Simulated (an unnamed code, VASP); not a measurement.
# Al: VASP beside the unnamed code

One calculation is typed for both programs; each brings its own data sets. How far apart do they land? The cell is taken from a series of runs on this material, whose earlier steps may have relaxed, scaled, displaced or heated it; both programs get it as it stands.

Program: the unnamed code. Level of theory: plane waves, with VASP 6.6.1 beside it; LDA. Results are calculated unless marked as measured.

## 1. The structure

The cell holds 5 atoms: 5 Al. Its edges and angles: a = 2.749 Å, b = 2.749 Å, c = 39.960 Å, α = 90.0°, β = 90.0°, γ = 90.0°. It derives from Al. Vacuum lies along c.

## 2. VASP: zone-centre phonons, LDA

Second derivatives magnify differences that forces hide, and they need a tight electronic threshold.

Lines of VASP's logs that name or quote its potential files are left out.

INCAR

```
SYSTEM = Al
PREC = Accurate
ENCUT = 500
EDIFF = 1E-08
NELM = 120
ISMEAR = 1
SIGMA = 0.2
LREAL = .FALSE.
ALGO = Normal
GGA = PW92
NBANDS = 13
LORBIT = 11
LWAVE = .FALSE.
LCHARG = .FALSE.
ISIF = 2
IBRION = 8
LASPH = .TRUE.
GGA_COMPAT = .FALSE.
NELMDL = -8
KPAR = 2
```

POSCAR

```
Al
1.0
    1.9439128118      1.9439128118      0.0000000000
   -1.9439128118      1.9439128118      0.0000000000
    0.0000000000      0.0000000000     39.9600123200
Al
5
Direct
    0.0000000000      0.0000000000      0.1607424992
    0.5000000000      0.5000000000      0.2129799790
    0.0000000000      0.0000000000      0.2637636824
    0.5000000000      0.5000000000      0.3145473859
    0.0000000000      0.0000000000      0.3667848656
```

KPOINTS

```
Automatic mesh
0
Gamma
12 12 1
0 0 0
```

Potentials, in the order of the species: Al (LDA family, release 64).

Started as:

```bash
$ mpirun -np 2 vasp_std
```

Numbers of over 12 decimals in the logs are rounded to 6 here.

The program printed:

```text
[banner, memory and clock lines left out]
running    2 mpi-ranks, on    1 nodes
 distrk:  each k-point on    1 cores,    2 groups
 distr:  one band on    1 cores,    1 groups

 POSCAR found type information on POSCAR Al
 POSCAR found :  1 types and       5 ions
|                                                                             |
|               ----> ADVICE to this user running VASP <----                  |
|                                                                             |
|     You enforced a specific xc type in the INCAR file but a different       |
|     [... a line on the potential file left out ...]
|     I HOPE YOU KNOW WHAT YOU ARE DOING!                                     |
|                                                                             |

 LDA part: xc-table for (Slater(with rela. corr.)+PW92), standard interpolation
 POSCAR, INCAR and KPOINTS ok, starting setup
 FFT: planning ... GRIDC
 FFT: planning ... GRID_SOFT
 FFT: planning ... GRID
 WAVECAR not read
 entering main loop
       N       E                     dE             d eps       ncg     rms          rms(c)
DAV:   1     0.571480675915E+02    0.57148E+02   -0.43031E+03   728   0.729E+02
DAV:   2    -0.179899893961E+02   -0.75138E+02   -0.68106E+02  1071   0.131E+02
DAV:   3    -0.206540258546E+02   -0.26640E+01   -0.25784E+01   982   0.270E+01
DAV:   4    -0.207403310685E+02   -0.86305E-01   -0.86143E-01  1129   0.631E+00
DAV:   5    -0.207437591534E+02   -0.34281E-02   -0.34277E-02  1190   0.108E+00
DAV:   6    -0.207438678847E+02   -0.10873E-03   -0.10873E-03  1282   0.168E-01
DAV:   7    -0.207438731129E+02   -0.52282E-05   -0.52283E-05  1171   0.270E-02
DAV:   8    -0.207438736994E+02   -0.58650E-06   -0.58639E-06  1294   0.708E-03    0.354E+00
DAV:   9    -0.201340599042E+02    0.60981E+00   -0.30192E+00   789   0.900E+00    0.220E+00
DAV:  10    -0.199491277413E+02    0.18493E+00   -0.80371E-01   818   0.590E+00    0.129E+00
DAV:  11    -0.198790995307E+02    0.70028E-01   -0.22455E-01   866   0.226E+00    0.346E-01
DAV:  12    -0.198783872018E+02    0.71233E-03   -0.15559E-02   924   0.704E-01    0.256E-01
DAV:  13    -0.198772550481E+02    0.11322E-02   -0.18077E-03   925   0.242E-01    0.157E-01
DAV:  14    -0.198753671611E+02    0.18879E-02   -0.20174E-03   863   0.179E-01    0.405E-02
[...]
DAV:  24    -0.198768322853E+02   -0.28855E-05   -0.63757E-08   792   0.886E-04    0.312E-04
DAV:  25    -0.198768341770E+02   -0.18917E-05   -0.48433E-08   699   0.588E-04    0.175E-04
DAV:  26    -0.198768347932E+02   -0.61625E-06   -0.66303E-09   721   0.247E-04    0.125E-04
DAV:  27    -0.198768350017E+02   -0.20849E-06   -0.10033E-09   595   0.124E-04    0.450E-05
DAV:  28    -0.198768351679E+02   -0.16623E-06   -0.55088E-10   592   0.870E-05    0.497E-05
DAV:  29    -0.198768352030E+02   -0.35101E-07   -0.63216E-11   597   0.497E-05    0.137E-05
DAV:  30    -0.198768352218E+02   -0.18773E-07   -0.11890E-11   577   0.365E-05    0.110E-05
DAV:  31    -0.198768352244E+02   -0.25797E-08    0.45512E-11   528   0.229E-05
   1 F= -.19876835E+02 E0= -.19875143E+02  d E =-.507598E-02
 Linear response reoptimize wavefunctions to high precision
DAV:   1    -0.198768352252E+02   -0.77182E-09    0.48398E-11   533   0.158E-05
DAV:   2    -0.198768352252E+02   -0.42746E-10    0.49402E-11   529   0.114E-05
 Linear response DOF=           6
 Linear response progress:
  Degree of freedom:   1/  6
       N       E                     dE             d eps       ncg     rms          rms(c)
RMM:   1    -0.365188840767E-02   -0.36519E-02   -0.31661E-03  2003   0.312E-01
RMM:   2    -0.349247201254E-02    0.15942E-03   -0.11869E-04  1776   0.720E-02    0.358E-02
RMM:   3    -0.345924139781E-02    0.33231E-04   -0.11691E-05  1829   0.210E-02    0.216E-02
RMM:   4    -0.345602224688E-02    0.32192E-05   -0.10289E-05  1836   0.162E-02    0.152E-03
RMM:   5    -0.345756691574E-02   -0.15447E-05   -0.41860E-07  2005   0.410E-03    0.121E-03
RMM:   6    -0.345769694612E-02   -0.13003E-06   -0.41458E-08  2000   0.103E-03    0.874E-04
RMM:   7    -0.345850578263E-02   -0.80884E-06   -0.24252E-08  1930   0.695E-04    0.146E-04
RMM:   8    -0.345858534990E-02   -0.79567E-07   -0.11455E-09  2041   0.186E-04    0.704E-05
RMM:   9    -0.345859643088E-02   -0.11081E-07   -0.54459E-10  2003   0.657E-05    0.205E-05
RMM:  10    -0.345859314061E-02    0.32903E-08   -0.15099E-09  2064   0.241E-05    0.987E-06
 first order change of Fermi-energy   0.15196E-03
 force on displaced ion       1 direction 1 :  -0.862   0.000   0.000
 Linear response progress:
  Degree of freedom:   2/  6
       N       E                     dE             d eps       ncg     rms          rms(c)
RMM:   1    -0.213223691596E-01   -0.21322E-01    0.27515E-02  1793   0.675E-01
RMM:   2    -0.193794551845E-01    0.19429E-02   -0.10142E-03  1197   0.203E-01    0.473E-02
RMM:   3    -0.195277762857E-01   -0.14832E-03   -0.52942E-04  1295   0.839E-02    0.394E-02
RMM:   4    -0.194137632233E-01    0.11401E-03   -0.43492E-05  1360   0.274E-02    0.278E-02
RMM:   5    -0.193305239609E-01    0.83239E-04   -0.18164E-05  1282   0.149E-02    0.110E-02
RMM:   6    -0.193487435021E-01   -0.18220E-04   -0.52809E-06  1248   0.900E-03    0.422E-03
RMM:   7    -0.193451918840E-01    0.35516E-05   -0.77347E-07  1295   0.341E-03    0.157E-03
RMM:   8    -0.193442313189E-01    0.96057E-06   -0.17664E-07  1295   0.153E-03    0.621E-04
RMM:   9    -0.193449482521E-01   -0.71693E-06   -0.42430E-08  1308   0.704E-04    0.361E-04
RMM:  10    -0.193468599561E-01   -0.19117E-05   -0.36384E-08  1296   0.514E-04    0.170E-04
RMM:  11    -0.193479113306E-01   -0.10514E-05   -0.49709E-08  1300   0.488E-04    0.109E-04
RMM:  12    -0.193489222630E-01   -0.10109E-05   -0.60880E-08  1291   0.479E-04    0.513E-05
RMM:  13    -0.193490780306E-01   -0.15577E-06   -0.90585E-09  1370   0.190E-04    0.352E-05
RMM:  14    -0.193491634673E-01   -0.85437E-07   -0.13466E-08  1301   0.208E-04    0.163E-05
RMM:  15    -0.193492050171E-01   -0.41550E-07    0.16241E-10  1333   0.620E-05    0.102E-05
RMM:  16    -0.193491982766E-01    0.67405E-08   -0.21688E-09  1299   0.516E-05    0.453E-06
 first order change of Fermi-energy  -0.15446E+00
 force on displaced ion       1 direction 3 :   0.000   0.000  -2.955
 Linear response progress:
  Degree of freedom:   3/  6
       N       E                     dE             d eps       ncg     rms          rms(c)
RMM:   1    -0.423070463357E-02   -0.42307E-02   -0.34011E-03  2076   0.347E-01
RMM:   2    -0.396183653540E-02    0.26887E-03   -0.88962E-05  1761   0.622E-02    0.359E-02
RMM:   3    -0.396849620971E-02   -0.66597E-05   -0.10880E-05  1837   0.180E-02    0.219E-02
RMM:   4    -0.401840399766E-02   -0.49908E-04   -0.11987E-05  1820   0.167E-02    0.189E-03
RMM:   5    -0.401702273375E-02    0.13813E-05   -0.36283E-07  2009   0.412E-03    0.158E-03
RMM:   6    -0.401636458206E-02    0.65815E-06   -0.96879E-08  2012   0.105E-03    0.877E-04
RMM:   7    -0.401524515234E-02    0.11194E-05   -0.15074E-08  1909   0.893E-04    0.172E-04
RMM:   8    -0.401538088934E-02   -0.13574E-06   -0.26440E-09  2037   0.229E-04    0.748E-05
RMM:   9    -0.401546374204E-02   -0.82853E-07   -0.53427E-09  2015   0.615E-05    0.263E-05
RMM:  10    -0.401548132947E-02   -0.17587E-07   -0.33919E-09  2028   0.201E-05    0.805E-06
RMM:  11    -0.401547595785E-02    0.53716E-08   -0.19078E-09  2046   0.879E-06    0.393E-06
 first order change of Fermi-energy  -0.42552E-04
 force on displaced ion       2 direction 1 :  -1.942   0.000  -0.001
 Linear response progress:
  Degree of freedom:   4/  6
       N       E                     dE             d eps       ncg     rms          rms(c)
RMM:   1    -0.213451340886E-01   -0.21345E-01    0.95573E-02  1516   0.843E-01
RMM:   2    -0.200530647818E-01    0.12921E-02   -0.94944E-04  1193   0.203E-01    0.544E-02
RMM:   3    -0.200766943798E-01   -0.23630E-04   -0.69207E-04  1272   0.945E-02    0.364E-02
RMM:   4    -0.201007792037E-01   -0.24085E-04   -0.57435E-05  1355   0.300E-02    0.360E-02
RMM:   5    -0.199265308470E-01    0.17425E-03   -0.39109E-05  1374   0.175E-02    0.139E-02
RMM:   6    -0.199476603526E-01   -0.21130E-04   -0.10146E-05  1210   0.116E-02    0.535E-03
RMM:   7    -0.199508016422E-01   -0.31413E-05   -0.72604E-07  1271   0.431E-03    0.126E-03
RMM:   8    -0.199500268219E-01    0.77482E-06   -0.85495E-08  1295   0.141E-03    0.358E-04
RMM:   9    -0.199497784623E-01    0.24836E-06   -0.13295E-08  1317   0.496E-04    0.160E-04
RMM:  10    -0.199498392552E-01   -0.60793E-07   -0.65186E-09  1333   0.239E-04    0.635E-05
RMM:  11    -0.199498819386E-01   -0.42683E-07   -0.96849E-09  1336   0.148E-04    0.424E-05
RMM:  12    -0.199499117608E-01   -0.29822E-07   -0.15176E-08  1275   0.193E-04    0.204E-05
RMM:  13    -0.199498924851E-01    0.19276E-07   -0.32215E-09  1350   0.119E-04    0.106E-05
RMM:  14    -0.199498848019E-01    0.76832E-08   -0.29075E-09  1363   0.557E-05    0.479E-06
 first order change of Fermi-energy   0.12075E+00
 force on displaced ion       2 direction 3 :  -0.000  -0.000  -6.024
 Linear response progress:
  Degree of freedom:   5/  6
       N       E                     dE             d eps       ncg     rms          rms(c)
RMM:   1    -0.432336869014E-02   -0.43234E-02   -0.33140E-03  2060   0.342E-01
RMM:   2    -0.408404518272E-02    0.23932E-03   -0.75810E-05  1752   0.546E-02    0.380E-02
RMM:   3    -0.409127345581E-02   -0.72283E-05   -0.11389E-05  1786   0.161E-02    0.229E-02
RMM:   4    -0.414851477110E-02   -0.57241E-04   -0.16161E-05  1793   0.182E-02    0.213E-03
RMM:   5    -0.414468993269E-02    0.38248E-05   -0.48330E-07  1879   0.449E-03    0.502E-04
RMM:   6    -0.414444840139E-02    0.24153E-06   -0.21744E-09  1902   0.949E-04    0.173E-04
RMM:   7    -0.414431037776E-02    0.13802E-06    0.14515E-09  1933   0.269E-04    0.755E-05
RMM:   8    -0.414446232412E-02   -0.15195E-06    0.70743E-09  1976   0.961E-05    0.273E-05
RMM:   9    -0.414455160281E-02   -0.89279E-07    0.27625E-09  1944   0.401E-05    0.853E-06
RMM:  10    -0.414455524604E-02   -0.36432E-08    0.50154E-09  2037   0.171E-05    0.174E-06
 first order change of Fermi-energy   0.15694E-03
 force on displaced ion       3 direction 1 :  -1.909   0.000   0.000
 Linear response progress:
  Degree of freedom:   6/  6
       N       E                     dE             d eps       ncg     rms          rms(c)
RMM:   1    -0.205904301087E-01   -0.20590E-01    0.12817E-01  1635   0.859E-01
RMM:   2    -0.208425852988E-01   -0.25216E-03   -0.12254E-03  1188   0.221E-01    0.737E-02
RMM:   3    -0.226130159955E-01   -0.17704E-02   -0.18464E-03  1396   0.129E-01    0.109E-01
RMM:   4    -0.204373978229E-01    0.21756E-02   -0.22890E-04  1396   0.447E-02    0.308E-02
RMM:   5    -0.203658613415E-01    0.71536E-04   -0.25957E-05  1225   0.207E-02    0.126E-02
RMM:   6    -0.203912354782E-01   -0.25374E-04   -0.10346E-05  1259   0.130E-02    0.286E-03
RMM:   7    -0.203891017691E-01    0.21337E-05   -0.76793E-07  1272   0.468E-03    0.858E-04
RMM:   8    -0.203891147627E-01   -0.12994E-07   -0.32002E-08  1326   0.121E-03    0.314E-04
RMM:   9    -0.203888193181E-01    0.29544E-06   -0.11888E-08  1261   0.491E-04    0.111E-04
RMM:  10    -0.203889935274E-01   -0.17421E-06   -0.32598E-09  1337   0.184E-04    0.700E-05
RMM:  11    -0.203890324218E-01   -0.38894E-07   -0.63685E-09  1261   0.199E-04    0.402E-05
RMM:  12    -0.203889703767E-01    0.62045E-07   -0.34673E-09  1318   0.128E-04    0.190E-05
RMM:  13    -0.203889749858E-01   -0.46091E-08    0.18989E-09  1288   0.802E-05    0.704E-06
 first order change of Fermi-energy   0.11898E-05
 force on displaced ion       3 direction 3 :  -0.000  -0.000  -5.550
 Linear response finished
```

(Part 1 of 3 ends here.)

[Lines on the potential files, build, host, timing and source positions are cut from VASP's logs without a mark.]

[Logs are printed without paths, hosts, clocks, repeated set-up lines and the standing remarks that a program may print on its own settings, such as how far it seeks lower states.]

[Hosts, paths, dates, database ids (printed as entryN), source tags and the programs' standing remarks are cut or masked in the printed files.]

[VASP runs that did not converge can be left out without a line of their own.]
